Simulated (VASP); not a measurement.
Method: LDA (Ceperley-Alder, Perdew-Zunger), VASP's LDA PAW potentials (set 64) (plane waves; VASP 6.6.1).

VASP input:

### KPOINTS
```
Automatic mesh
0
Gamma
5 5 3
0 0 0
```

**POSCAR**
```
MnI2
1
    4.1685800000     0.0000000000     0.0000000000
   -2.0842900000     3.6100960000     0.0000000000
    0.0000000000     0.0000000000     7.1462000000
Mn I
1 2
Direct
  0.0000000000   0.0000000000   0.0000000000
  0.3333330000   0.6666670000   0.2308900000
  0.6666670000   0.3333330000   0.7691100000
```

### INCAR
```
LREAL  =  .FALSE.   # projection in real space or not
ISMEAR  =  -1   # Fermi-Dirac
LASPH  =  .TRUE.   # aspherical one-centre terms
SYSTEM  =  MnI2
ENCUT  =  300   # plane-wave cut-off (eV)
LCHARG  =  .FALSE.
ALGO  =  Normal   # blocked Davidson
SIGMA  =  0.05
LWAVE  =  .FALSE.
NELM  =  100   # most electronic steps
LORBIT  =  11
EDIFF  =  1E-6
LMAXMIX  =  4   # l cut-off of mixed one-centre charges
ISIF  =  2   # forces and stress, cell fixed
ISPIN  =  2
PREC  =  Accurate
```

POTCAR, in this order: Mn_pv I (LDA.64 set). Program: vasp_std. The INCAR's line for the spin-polarised start is left out here.

At this cut-off the stress carries a Pulay error, which pulls relaxed volumes low. The run has a spin-polarised start. Other spin orders were not tried in this run.

Task: Estimate the energy per atom (σ→0), cell moment, pressure, largest force.

Result: 
```yaml
energy per atom (σ→0): -4.803 eV/atom
cell_moment: 5.00 μB
pressure: -3.36 GPa
largest_force: 0.412 eV/Å
```

### OSZICAR
```
...
DAV:   8    -0.144168393036E+02    0.92779E-02   -0.60977E-02  1082   0.211E+00    0.268E+00
DAV:   9    -0.144088288151E+02    0.80105E-02   -0.20598E-02  1074   0.152E+00    0.503E-01
DAV:  10    -0.144095232704E+02   -0.69446E-03   -0.22771E-03   972   0.585E-01    0.177E-01
DAV:  11    -0.144095479993E+02   -0.24729E-04   -0.27025E-04  1115   0.122E-01    0.121E-01
DAV:  12    -0.144095628025E+02   -0.14803E-04   -0.11885E-04  1041   0.636E-02    0.499E-02
DAV:  13    -0.144095644133E+02   -0.16108E-05   -0.10904E-05   996   0.288E-02    0.217E-02
DAV:  14    -0.144095647380E+02   -0.32471E-06   -0.23662E-06   780   0.111E-02
   1 F= -.14409565E+02 E0= -.14409545E+02  d E =-.385293E-04  mag=     5.0000
```

The structure comes from a computed database's MnI2 entry (P-3m1); how it stands against other phases isn't given here. The cell was not relaxed at this level. The run is one of a series of settings (GGA removed, POTCAR Mn_pv I (LDA.64 set) against the base run), some of them coarse on purpose.
